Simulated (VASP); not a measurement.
Calculation: PBE GGA, VASP's PBE PAW potentials (set 64) (plane waves; VASP 6.6.1).

VASP input:

**INCAR**
```
SYSTEM = SnSi62
PREC = Normal
ENCUT = 400
EDIFF = 1E-6
NELM = 100
ALGO = Fast
LREAL = Auto
LASPH = .TRUE.
ISMEAR = 0
SIGMA = 0.05
GGA = PE
LMAXMIX = 4
LWAVE = .TRUE.
LCHARG = .FALSE.
NELMIN = 4
ISYM = 0
NELECT = 251.0
ISPIN = 2
NUPDOWN = 3
MAGMOM = 63*0.0476
LORBIT = 11
LHYPERFINE = .TRUE.
```

### POSCAR
```
SnSi62
1
   10.9370747000     0.0000000000     0.0000000000
    0.0000000000    10.9370747000     0.0000000000
    0.0000000000     0.0000000000    10.9370747000
Si Sn
62 1
Direct
  0.4991484106   0.0023752362   0.0023864490
  0.6207420873   0.1320931036   0.1321030672
  0.7471345671   0.2530688997   0.0047875697
  0.8681686259   0.3793990912   0.1320701931
  0.7470356804   0.0047761520   0.2531175802
  0.8680352215   0.1322008954   0.3793379518
  0.9988078638   0.0012507381   0.0012610678
  0.1213861267   0.1267314959   0.1267756063
  0.2467897713   0.2498415713   0.0004328151
  0.3717282835   0.3755583043   0.1235529489
  0.4986973240   0.5014032276   0.0012121766
  0.6245619269   0.6283441009   0.1235505592
  0.7502322124   0.7532993044   0.0004356266
  0.8733182037   0.8787137428   0.1267921113
  0.2467304342   0.0003535870   0.2498541379
  0.3717151700   0.1235098932   0.3754982272
  0.4912521969   0.2588162632   0.2587827073
  0.7413721565   0.5088089821   0.2587481838
  0.8766361079   0.6283743257   0.3754755032
  0.4986843802   0.0011383781   0.5014306196
  0.6245629215   0.1234922619   0.6284077703
  0.7412397746   0.2588450169   0.5089075624
  0.8765953560   0.3755204720   0.6284186126
  0.7502755152   0.0003940287   0.7533531939
  0.8733756498   0.1267673670   0.8786751240
  0.9978299923   0.5009949180   0.0023232181
  0.1235991742   0.6270966367   0.1237102076
  0.2501667515   0.7499690935   0.9983627591
  0.3730412584   0.8765281374   0.1237409719
  0.9954918848   0.2531217729   0.2531261503
  0.1245928074   0.3751324300   0.3752425982
  0.2466183756   0.5015536978   0.2486930388
  0.3816993488   0.6184843847   0.3680072912
  0.4986193878   0.7535353651   0.2486815382
  0.6250033029   0.8756903549   0.3751553491
  0.9977266947   0.0024208420   0.5009369858
  0.1235338654   0.1237166558   0.6271228796
  0.2466595665   0.2485754946   0.5016279566
  0.3817493394   0.3680192783   0.6183900214
  0.6320903442   0.6184006345   0.6183378933
  0.7515495288   0.7535064977   0.5015789236
  0.8763930492   0.8765682208   0.6271035198
  0.2500669386   0.9983206131   0.7500231552
  0.3729958226   0.1237062802   0.8765376420
  0.4985516432   0.2486609414   0.7535233232
  0.6250269722   0.3750954788   0.8757304093
  0.7514756955   0.5016291414   0.7535464449
  0.8764202903   0.6271371484   0.8765650911
  0.9997488923   0.7533587119   0.2498368567
  0.1255225953   0.8745998780   0.3760700771
  0.9989659018   0.5013767424   0.5013814274
  0.1279307099   0.6236122850   0.6236037016
  0.2551709429   0.7449851570   0.4976683211
  0.3764785688   0.8721980850   0.6236702268
  0.9997164931   0.2498552412   0.7533584200
  0.1255734475   0.3760585766   0.8745587338
  0.2552272819   0.4976510514   0.7448447617
  0.3765141178   0.6236186240   0.8721740666
  0.5024513838   0.7449050994   0.7448481625
  0.6240122743   0.8745665074   0.8745679237
  0.0018015568   0.7499987406   0.7500009470
  0.1248534918   0.8752578489   0.8753259985
  0.5602043400   0.4399159941   0.4400106423
```

### KPOINTS
```
Automatic
0
Gamma
1 1 1
0 0 0
```

POTCAR, in this order: Si Sn (PBE.64 set). Program: vasp_gam. Read from the step before: WAVECAR.

The cell is charged, with a uniform compensating background. NUPDOWN holds the moment at 3 μB, an imposed high-spin state that needn't be the defect's ground state.  The supercell is sampled at Γ alone, which is coarse: total energies, pressure and levels can be off, energies of defects by several tenths of an eV.

Estimate the energy per atom (σ→0) and pressure.

```yaml
energy per atom (σ→0): -5.341 eV/atom
pressure: -1.10 GPa
```

OSZICAR:
```
       N       E                     dE             d eps       ncg     rms          rms(c)
DAV:   1    -0.336502577442E+03   -0.33650E+03   -0.25032E-05   808   0.117E-02    0.499E-03
RMM:   2    -0.336502576625E+03    0.81762E-06   -0.42916E-06   546   0.379E-03    0.191E-03
RMM:   3    -0.336502576595E+03    0.29911E-07   -0.22824E-06   515   0.212E-03    0.108E-03
RMM:   4    -0.336502576634E+03   -0.39425E-07   -0.31433E-07   400   0.112E-03
   1 F= -.33650258E+03 E0= -.33650257E+03  d E =-.160654E-04  mag=     3.0000
```

The cell is a supercell with a defect, built from Si (diamond): Sn_Si-vac_Si, charge +1.
